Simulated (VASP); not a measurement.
Method: HSE06 screened hybrid, VASP's PBE PAW potentials (set 64) (plane waves; VASP 6.6.1).

VASP input:

INCAR:
```
! general
SYSTEM   = Sr8Ti8O24
PREC     = Normal
ENCUT    = 400   ! plane-wave cut-off (eV)
LREAL    = Auto
LASPH    = T   ! aspherical one-centre terms
ISYM     = 3
SYMPREC  = 1E-4

! electronic loop
EDIFF    = 1E-5
NELM     = 50
NELMIN   = 4
ALGO     = Normal
LMAXMIX  = 4

! smearing
ISMEAR   = 0   ! Gaussian
SIGMA    = 0.05   ! width (eV)

! functional
GGA      = PE   ! PBE
LHFCALC  = T
AEXX     = 0.25
HFSCREEN = 0.2
PRECFOCK = Fast

! ions
ISIF     = 0

! output
LWAVE    = F
LCHARG   = F
LVHAR    = T
```

KPOINTS:
```
Automatic mesh
0
Gamma
1 1 1
0 0 0
```

POSCAR:
```
Sr8Ti8O24
7.892820
  0.9999999723   0.0000000000   0.0000000000
  0.0000000000   0.9999999723   0.0000000000
  0.0000000000   0.0000000000   0.9999999723
Sr Ti O
8 8 24
direct
  0.0000000000   0.0000000000   0.0000000000
  0.0000000000   0.0000000000   0.5000000000
  0.0000000000   0.5000000000   0.0000000000
  0.0000000000   0.5000000000   0.5000000000
  0.5000000000   0.0000000000   0.0000000000
  0.5000000000   0.0000000000   0.5000000000
  0.5000000000   0.5000000000   0.0000000000
  0.5000000000   0.5000000000   0.5000000000
  0.2500000000   0.2500000000   0.2500000000
  0.2500000000   0.2500000000   0.7500000000
  0.2500000000   0.7500000000   0.2500000000
  0.2500000000   0.7500000000   0.7500000000
  0.7500000000   0.2500000000   0.2500000000
  0.7500000000   0.2500000000   0.7500000000
  0.7500000000   0.7500000000   0.2500000000
  0.7500000000   0.7500000000   0.7500000000
  0.2500000000   0.0000000000   0.2500000000
  0.0000000000   0.2500000000   0.2500000000
  0.2500000000   0.2500000000   0.0000000000
  0.2500000000   0.0000000000   0.7500000000
  0.0000000000   0.2500000000   0.7500000000
  0.2500000000   0.2500000000   0.5000000000
  0.2500000000   0.5000000000   0.2500000000
  0.0000000000   0.7500000000   0.2500000000
  0.2500000000   0.7500000000   0.0000000000
  0.2500000000   0.5000000000   0.7500000000
  0.0000000000   0.7500000000   0.7500000000
  0.2500000000   0.7500000000   0.5000000000
  0.7500000000   0.0000000000   0.2500000000
  0.5000000000   0.2500000000   0.2500000000
  0.7500000000   0.2500000000   0.0000000000
  0.7500000000   0.0000000000   0.7500000000
  0.5000000000   0.2500000000   0.7500000000
  0.7500000000   0.2500000000   0.5000000000
  0.7500000000   0.5000000000   0.2500000000
  0.5000000000   0.7500000000   0.2500000000
  0.7500000000   0.7500000000   0.0000000000
  0.7500000000   0.5000000000   0.7500000000
  0.5000000000   0.7500000000   0.7500000000
  0.7500000000   0.7500000000   0.5000000000
```

POTCAR, in this order: Sr_sv Ti O (PBE.64 set). Program: vasp_gam. Read from the step before: WAVECAR.

What VASP printed:

File OSZICAR:
```
       N       E                     dE             d eps       ncg     rms          rms(c)
DAV:   1    -0.381446274667E+03   -0.38145E+03   -0.16069E+01   328   0.156E+01    0.137E+01
DAV:   2    -0.379988227002E+03    0.14580E+01   -0.35988E+00   352   0.586E+00    0.491E+00
DAV:   3    -0.380097277649E+03   -0.10905E+00   -0.68294E-01   376   0.227E+00    0.273E+00
DAV:   4    -0.380062090277E+03    0.35187E-01   -0.15467E-01   344   0.110E+00    0.168E+00
DAV:   5    -0.380066017030E+03   -0.39268E-02   -0.30355E-02   388   0.434E-01    0.116E+00
DAV:   6    -0.380063645803E+03    0.23712E-02   -0.50315E-03   364   0.249E-01    0.614E-01
DAV:   7    -0.380063446726E+03    0.19908E-03   -0.17857E-03   372   0.961E-02    0.303E-01
DAV:   8    -0.380063288754E+03    0.15797E-03   -0.38599E-04   360   0.614E-02    0.168E-01
DAV:   9    -0.380063262384E+03    0.26371E-04   -0.65666E-05   332   0.237E-02    0.929E-02
DAV:  10    -0.380063250075E+03    0.12309E-04   -0.17522E-05   212   0.150E-02    0.521E-02
DAV:  11    -0.380063248355E+03    0.17193E-05   -0.94339E-06   180   0.901E-03
   1 F= -.38006325E+03 E0= -.38006325E+03  d E =-.181718E-17
```

File OUTCAR:
```
------------------------ aborting loop because EDIFF is reached ----------------------------------------
  volume of cell :      491.70
      direct lattice vectors                 reciprocal lattice vectors
     7.892819781  0.000000000  0.000000000     0.126697432  0.000000000  0.000000000
     0.000000000  7.892819781  0.000000000     0.000000000  0.126697432  0.000000000
     0.000000000  0.000000000  7.892819781     0.000000000  0.000000000  0.126697432
 POSITION                                       TOTAL-FORCE (eV/Angst)
 -----------------------------------------------------------------------------------
      0.00000      0.00000      0.00000        -0.000000     -0.000000     -0.000000
      0.00000      0.00000      3.94641         0.000000     -0.000000     -0.000000
      0.00000      3.94641      0.00000         0.000000      0.000000      0.000000
      0.00000      3.94641      3.94641        -0.000000     -0.000000      0.000000
      3.94641      0.00000      0.00000         0.000000     -0.000000      0.000000
      3.94641      0.00000      3.94641         0.000000     -0.000000      0.000000
      3.94641      3.94641      0.00000         0.000000     -0.000000     -0.000000
      3.94641      3.94641      3.94641         0.000000      0.000000      0.000000
      1.97320      1.97320      1.97320         0.000000     -0.000000     -0.000000
      1.97320      1.97320      5.91961        -0.000000      0.000000      0.000000
      1.97320      5.91961      1.97320        -0.000000     -0.000000     -0.000000
      1.97320      5.91961      5.91961         0.000000      0.000000     -0.000000
      5.91961      1.97320      1.97320         0.000000     -0.000000     -0.000000
      5.91961      1.97320      5.91961         0.000000     -0.000000     -0.000000
      5.91961      5.91961      1.97320         0.000000      0.000000     -0.000000
      5.91961      5.91961      5.91961         0.000000     -0.000000     -0.000000
      1.97320      0.00000      1.97320        -0.000000     -0.000000      0.000000
      0.00000      1.97320      1.97320        -0.000000     -0.000000     -0.000000
      1.97320      1.97320      0.00000         0.000000     -0.000000     -0.000000
      1.97320      0.00000      5.91961        -0.000000      0.000000     -0.000000
      0.00000      1.97320      5.91961        -0.000000     -0.000000     -0.000000
      1.97320      1.97320      3.94641         0.000000      0.000000     -0.000000
      1.97320      3.94641      1.97320         0.000000      0.000000     -0.000000
      0.00000      5.91961      1.97320        -0.000000      0.000000      0.000000
      1.97320      5.91961      0.00000         0.000000      0.000000      0.000000
      1.97320      3.94641      5.91961         0.000000      0.000000     -0.000000
      0.00000      5.91961      5.91961         0.000000      0.000000      0.000000
      1.97320      5.91961      3.94641         0.000000      0.000000      0.000000
      5.91961      0.00000      1.97320         0.000000      0.000000     -0.000000
      3.94641      1.97320      1.97320        -0.000000      0.000000     -0.000000
      5.91961      1.97320      0.00000        -0.000000      0.000000      0.000000
      5.91961      0.00000      5.91961         0.000000     -0.000000     -0.000000
      3.94641      1.97320      5.91961         0.000000     -0.000000     -0.000000
      5.91961      1.97320      3.94641        -0.000000      0.000000      0.000000
      5.91961      3.94641      1.97320        -0.000000      0.000000      0.000000
      3.94641      5.91961      1.97320         0.000000     -0.000000      0.000000
      5.91961      5.91961      0.00000        -0.000000      0.000000     -0.000000
      5.91961      3.94641      5.91961         0.000000     -0.000000      0.000000
      3.94641      5.91961      5.91961        -0.000000      0.000000      0.000000
      5.91961      5.91961      3.94641        -0.000000     -0.000000      0.000000
 -----------------------------------------------------------------------------------
    total drift:                                0.000034     -0.000129     -0.000158
  FREE ENERGIE OF THE ION-ELECTRON SYSTEM (eV)
  ---------------------------------------------------
  free  energy   TOTEN  =      -380.0632483553 eV

  energy  without entropy=     -380.0632483553  energy(sigma->0) =     -380.06324836

  exchange ACFDT corr.  =         0.00000000  see jH, gK, PRB 81, 115126
```
(Selected blocks of OUTCAR.)

The supercell is sampled at Γ alone, which is coarse: total energies, pressure and levels can be off, energies of defects by several tenths of an eV.

The cell is a 2×2×2 supercell of cubic perovskite SrTiO3 (Pm-3m), the room-temperature phase. Its forces vanish by symmetry, which doesn't show it to be a minimum: at low temperature the octahedra rotate and the crystal turns tetragonal. The cell's shape comes from a PBE relaxation.
